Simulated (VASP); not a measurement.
# A single sheet of TiTe2: relaxation and electronic structure

Aim: model a single sheet of TiTe2 by a slab and find how far its highest filled level lies below the vacuum.

Method: PBEsol, no spin polarisation; plane waves and PAW (Te, Ti), in VASP 6.6.1.

## 1. Starting point

The cell holds 3 atoms: 2 Te and 1 Ti. Cell: a = 3.777 Å, b = 3.777 Å, c = 18.415 Å, α = 90.0°, β = 90.0°, γ = 120.0°. It derives from TiTe2. 1 sheet cut from a layered arrangement of the crystal. Vacuum lies along c.

Coordinates:

```cif
data_structure
_symmetry_space_group_name_H-M 'P 1'
_symmetry_Int_Tables_number 1
_cell_length_a 3.7770
_cell_length_b 3.7770
_cell_length_c 18.4153
_cell_angle_alpha 90.000
_cell_angle_beta 90.000
_cell_angle_gamma 120.000
_cell_volume 227.51
loop_
_atom_site_label
_atom_site_type_symbol
_atom_site_fract_x
_atom_site_fract_y
_atom_site_fract_z
_atom_site_occupancy
Te1 Te 0.66667 0.33333 0.59273 1
Te2 Te 0.33333 0.66667 0.40727 1
Ti3 Ti 0.00000 0.00000 0.50000 1
```

## 2. Surface relaxation

All atoms relax at the fixed cell.

File INCAR:

```
SYSTEM = TiTe2
PREC = Normal
ENCUT = 300
EDIFF = 1E-05
NELM = 120
ISMEAR = 0
SIGMA = 0.05
LREAL = .FALSE.
ALGO = Fast
GGA = PS
NBANDS = 14
LASPH = .TRUE.
LORBIT = 11
LWAVE = .FALSE.
LCHARG = .FALSE.
KPAR = 2
IBRION = 2
NSW = 40
ISIF = 2
EDIFFG = -0.03
POTIM = 0.4
MAXMIX = 40
IDIPOL = 3
LDIPOL = .TRUE.
DIPOL = 0.5 0.5 0.5
```

File POSCAR:

```
TiTe2
1.0
    3.7770000000      0.0000000000      0.0000000000
   -1.8885000000      3.2709779500      0.0000000000
    0.0000000000      0.0000000000     18.4153488000
Te Ti
2 1
Direct
    0.6666666670      0.3333333330      0.5927310370
    0.3333333330      0.6666666670      0.4072689630
    0.0000000000      0.0000000000      0.5000000000
```

File KPOINTS:

```
Automatic mesh
0
Gamma
9 9 1
0 0 0
```

The projector-augmented-wave data sets are Te and Ti (PBE family, release 64).

Started as:

```sh
$ mpirun -np 2 vasp_std
```

The program printed:

```text
[banner, memory and clock lines left out]
running    2 mpi-ranks, on    1 nodes
 distrk:  each k-point on    1 cores,    2 groups
 distr:  one band on    1 cores,    1 groups

 POSCAR found type information on POSCAR TeTi
 POSCAR found :  2 types and       3 ions
|                                                                             |
|               ----> ADVICE to this user running VASP <----                  |
|                                                                             |
|     You enforced a specific xc type in the INCAR file but a different       |
|     [... a line on the potential file left out ...]
|     I HOPE YOU KNOW WHAT YOU ARE DOING!                                     |
|                                                                             |

 LDA part: xc-table for (Slater+PW92), standard interpolation
 POSCAR, INCAR and KPOINTS ok, starting setup
 FFT: planning ... GRIDC
 FFT: planning ... GRID_SOFT
 FFT: planning ... GRID
 WAVECAR not read
 entering main loop
       N       E                     dE             d eps       ncg     rms          rms(c)
DAV:   1     0.792746085686E+02    0.79275E+02   -0.36533E+03   336   0.535E+02
DAV:   2    -0.108002154949E+02   -0.90075E+02   -0.83672E+02   482   0.136E+02
DAV:   3    -0.194753123803E+02   -0.86751E+01   -0.84370E+01   436   0.472E+01
DAV:   4    -0.197719401568E+02   -0.29663E+00   -0.29616E+00   478   0.988E+00
DAV:   5    -0.197796242501E+02   -0.76841E-02   -0.76839E-02   506   0.167E+00    0.136E+01
RMM:   6    -0.192114476027E+02    0.56818E+00   -0.15499E+01   337   0.263E+01    0.101E+01
RMM:   7    -0.181368838209E+02    0.10746E+01   -0.40405E+00   336   0.127E+01    0.786E+00
RMM:   8    -0.172543577381E+02    0.88253E+00   -0.15423E+00   336   0.909E+00    0.132E+00
RMM:   9    -0.172559499691E+02   -0.15922E-02   -0.87981E-02   336   0.233E+00    0.720E-01
RMM:  10    -0.172534706855E+02    0.24793E-02   -0.29662E-02   338   0.102E+00    0.166E-01
RMM:  11    -0.172541804061E+02   -0.70972E-03   -0.64758E-03   338   0.566E-01    0.208E-01
RMM:  12    -0.172542452890E+02   -0.64883E-04   -0.27158E-03   337   0.316E-01    0.797E-02
RMM:  13    -0.172543743370E+02   -0.12905E-03   -0.78684E-04   338   0.203E-01    0.591E-02
RMM:  14    -0.172544325701E+02   -0.58233E-04   -0.34152E-04   353   0.128E-01    0.254E-02
RMM:  15    -0.172544828796E+02   -0.50310E-04   -0.13940E-04   318   0.567E-02    0.119E-02
RMM:  16    -0.172545145426E+02   -0.31663E-04   -0.50617E-05   302   0.354E-02    0.162E-02
RMM:  17    -0.172545276789E+02   -0.13136E-04   -0.13382E-05   243   0.280E-02    0.397E-03
RMM:  18    -0.172545645139E+02   -0.36835E-04   -0.61134E-06   234   0.126E-02    0.393E-03
RMM:  19    -0.172545947004E+02   -0.30187E-04   -0.39679E-06   214   0.830E-03    0.460E-03
RMM:  20    -0.172546172621E+02   -0.22562E-04   -0.18511E-06   200   0.811E-03    0.149E-03
RMM:  21    -0.172546218828E+02   -0.46207E-05   -0.28814E-07   120   0.394E-03
   1 F= -.17254622E+02 E0= -.17253161E+02  d E =-.172546E+02
 curvature:   0.00 expect dE= 0.000E+00 dE for cont linesearch  0.000E+00
 trial: gam= 0.00000 g(F)=  0.711E-03 g(S)=  0.000E+00 ort = 0.000E+00 (trialstep = 0.100E+01)
 search vector abs. value=  0.711E-03
 bond charge predicted
       N       E                     dE             d eps       ncg     rms          rms(c)
DAV:   1    -0.172551765720E+02   -0.55931E-03   -0.12865E-02   414   0.576E-01    0.459E-02
RMM:   2    -0.172552345070E+02   -0.57935E-04   -0.55262E-04   336   0.138E-01    0.583E-02
RMM:   3    -0.172552327878E+02    0.17192E-05   -0.15774E-04   336   0.887E-02    0.360E-02
RMM:   4    -0.172552214611E+02    0.11327E-04   -0.38221E-05   299   0.446E-02    0.514E-03
RMM:   5    -0.172552207991E+02    0.66200E-06   -0.59160E-06   192   0.174E-02
   2 F= -.17255221E+02 E0= -.17253710E+02  d E =-.598916E-03
 trial-energy change:   -0.000599  1 .order   -0.000595   -0.000711   -0.000478
 step:   3.0550(harm=  3.0550)  dis= 0.01132  next Energy=   -17.255708 (dE=-0.109E-02)
 bond charge predicted
       N       E                     dE             d eps       ncg     rms          rms(c)
DAV:   1    -0.172556090894E+02   -0.38763E-03   -0.55267E-02   366   0.119E+00    0.100E-01
RMM:   2    -0.172557145434E+02   -0.10545E-03   -0.20173E-03   336   0.310E-01    0.195E-02
RMM:   3    -0.172557425720E+02   -0.28029E-04   -0.24316E-04   336   0.112E-01    0.851E-03
RMM:   4    -0.172557475705E+02   -0.49985E-05   -0.57889E-05   273   0.531E-02
   3 F= -.17255748E+02 E0= -.17254134E+02  d E =-.112569E-02
 curvature:  -1.53 expect dE=-0.729E-08 dE for cont linesearch -0.729E-08
 trial: gam=-0.00258 g(F)=  0.477E-08 g(S)=  0.000E+00 ort = 0.184E-05 (trialstep = 0.141E+01)
 search vector abs. value=  0.100E-09
 reached required accuracy - stopping structural energy minimisation
```

Wall time 15 s (2 MPI ranks of AMD EPYC 7R43, shared host); peak memory 0.25 GiB.

Lines that name or quote the potential files are left out of all logs, and their timing lines are given in words.

From OUTCAR (step 2):

```text
ion  position               nearest neighbor table
   1  0.667  0.333  0.593-   3 2.77   3 2.77   3 2.77
   2  0.333  0.667  0.407-   3 2.77   3 2.77   3 2.77
   3  0.000  0.000  0.500-   1 2.77   2 2.77   2 2.77   1 2.77   1 2.77   2 2.77

  LATTYP: Found a hexagonal cell.
 ALAT       =     3.7770000000
 C/A-ratio  =     4.8756549643

 Subroutine GETGRP returns: Found 12 space group operations
 (whereof 12 operations were pure point group operations)

The static configuration has the point symmetry D_3d.

 Found     12 irreducible k-points:

   k-points           NKPTS =     12   k-points in BZ     NKDIM =     12   number of bands    NBANDS=     14

   dimension x,y,z NGX =    16 NGY =   16 NGZ =   80
   dimension x,y,z NGXF=    32 NGYF=   32 NGZF=  160

   ENCUT  =  300.0 eV  22.05 Ry    4.70 a.u.   5.33  5.33 26.01*2*pi/ulx,y,z

   NELECT =      16.0000    total number of electrons

 k-points in reciprocal lattice and weights: Automatic mesh
   0.00000000  0.00000000  0.00000000       0.012
   0.11111111  0.00000000  0.00000000       0.074
   0.22222222  0.00000000  0.00000000       0.074
   0.33333333  0.00000000  0.00000000       0.074
   0.44444444  0.00000000  0.00000000       0.074
   0.11111111  0.11111111  0.00000000       0.074
   0.22222222  0.11111111  0.00000000       0.148
   0.33333333  0.11111111  0.00000000       0.148
   0.44444444  0.11111111  0.00000000       0.074
   0.22222222  0.22222222  0.00000000       0.074
   0.33333333  0.22222222  0.00000000       0.148
   0.33333333  0.33333333  0.00000000       0.025

 dipolmoment           0.000000      0.000000      0.000000 electrons x Angstroem

 average (electrostatic) potential at core
       1 -95.0350       2 -95.0350       3 -31.4876

 E-fermi :  -1.3186

 k-point     1 :       0.0000    0.0000    0.0000
  band No.  band energies     occupation
    ...
      2     -12.4132      2.00000
      3      -5.4594      2.00000
      4      -2.8936      2.00000
      5      -2.8936      2.00000
      6      -2.5366      2.00000
      7      -0.9375      0.00000
      8      -0.9375      0.00000
      9      -0.7500      0.00000
     10      -0.1928      0.00000
     11      -0.1928      0.00000
    ...

 k-point     2 :       0.1111    0.0000    0.0000
  band No.  band energies     occupation
    ...
      3      -5.3082      2.00000
      4      -3.4368      2.00000
      5      -2.8714      2.00000
      6      -2.1818      2.00000
      7      -1.7044      2.00000
      8      -1.2872      0.37557
      9      -0.8716      0.00000
     10      -0.1227      0.00000
     11       0.0225      0.00000
     12       1.4262      0.00000
    ...

 k-point     3 :       0.2222    0.0000    0.0000
  band No.  band energies     occupation
    ...
      4      -4.1888      2.00000
      5      -3.2791      2.00000
      6      -2.8579      2.00000
      7      -2.0916      2.00000
      8      -1.7492      2.00000
      9      -1.0712      0.00000
     10      -0.0158      0.00000
     11       0.0984      0.00000
     12       0.9342      0.00000
     13       1.7544      0.00000
    ...

  Total       -1.5215149     -1.5215149     -0.0238820      0.0000000     -0.0000000     -0.0000000
  in kB      -10.7147548    -10.7147548     -0.1681811      0.0000000     -0.0000000     -0.0000000
  external PRESSURE =      -7.1992302 kB  Pullay stress =       0.0000000 kB

  energy-cutoff  :      300.00
  volume of cell :      227.51
      direct lattice vectors                 reciprocal lattice vectors
     3.777000000  0.000000000  0.000000000     0.264760392  0.152859484  0.000000000
    -1.888500000  3.270977950  0.000000000     0.000000000  0.305718967  0.000000000
     0.000000000  0.000000000 18.415348800     0.000000000  0.000000000  0.054302528

 POSITION                                       TOTAL-FORCE (eV/Angst)
 -----------------------------------------------------------------------------------
      1.88850      1.09033     10.90403        -0.000000      0.000000     -0.000249
     -0.00000      2.18065      7.51132         0.000000      0.000000      0.000249
      0.00000      0.00000      9.20767        -0.000000      0.000000      0.000000
 -----------------------------------------------------------------------------------
    total drift:                               -0.000000      0.000000      0.000000

  FREE ENERGIE OF THE ION-ELECTRON SYSTEM (eV)
  ---------------------------------------------------
  free  energy   TOTEN  =       -17.2557475705 eV

  energy  without entropy=      -17.2525195822  energy(sigma->0) =      -17.25413358

 reached required accuracy - stopping structural energy minimisation

 vacuum level on the upper side and lower side of the slab         3.627         3.627

 total charge
# of ion       s       p       d       tot
------------------------------------------
    1        1.384   1.997   0.033   3.415
    2        1.384   1.997   0.033   3.415
    3        0.400   0.598   2.366   3.364
--------------------------------------------------
tot          3.168   4.593   2.432  10.194

[... 3 further parts left out ...]
```

This run has no spin polarisation, so a moment on Ti, if there is one, isn't seen. The PAW data sets were made with PBE, which is usual practice but a small mismatch for other functionals. The data set Ti keeps the semicore shell frozen, which is cheaper and a little less accurate. The run keeps the 12 symmetry operations of its start, so it cannot find a distortion of lower symmetry.

Relaxation path:

```
step  energy less that of the first step (eV)  largest force (eV/Å)
   1                                   0.0000                0.0960
   2                                  -0.0006                0.0646
   3                                  -0.0011                0.0002
```

The atoms that moved most (Å):

```
atom     dx     dy      dz  length
 Te2  0.000  0.000   0.011   0.011
 Te1  0.000  0.000  -0.011   0.011
```

The relaxed structure:

```xyz
3
Lattice="3.7770 0.0000 0.0000 -1.8885 3.2710 0.0000 0.0000 0.0000 18.4153" Properties=species:S:1:pos:R:3
Te    1.8885    1.0903   10.9040
Te    0.0000    2.1807    7.5113
Ti    0.0000    0.0000    9.2077
```

Numbers from this step:

```yaml
electronic_cycles: 30
electrons: 16
free_energy_toten: -17.26 eV
energy_at_zero_smearing: -17.25 eV
fermi_energy: -1.319 eV
labelled_metallic_from_the_levels_on_this_mesh: yes
dipole_moment: 0, 0, 0 e·Å
```

The run ended after 3 ionic steps, 0.001 eV below its first step, once the forces on the free atoms met EDIFFG = -0.03.

Only the dipole across the slab is computed (IDIPOL = 3); zeros along the plane are no results.

(Continued in part 2 of 3.)

[Lines on the potential files, build, host, timing and source positions are cut from VASP's logs without a mark.]

[Logs are printed without paths, hosts, clocks, repeated set-up lines and the standing remarks that a program may print on its own settings, such as how far it seeks lower states.]

[Hosts, paths, dates, database ids (printed as entryN), source tags and the programs' standing remarks are cut or masked in the printed files.]

[In band tables of VASP the shares of atoms and orbitals are scaled to a sum of 1 inside the atoms' spheres.]

[Runs that stopped without an error message from VASP are left out.]
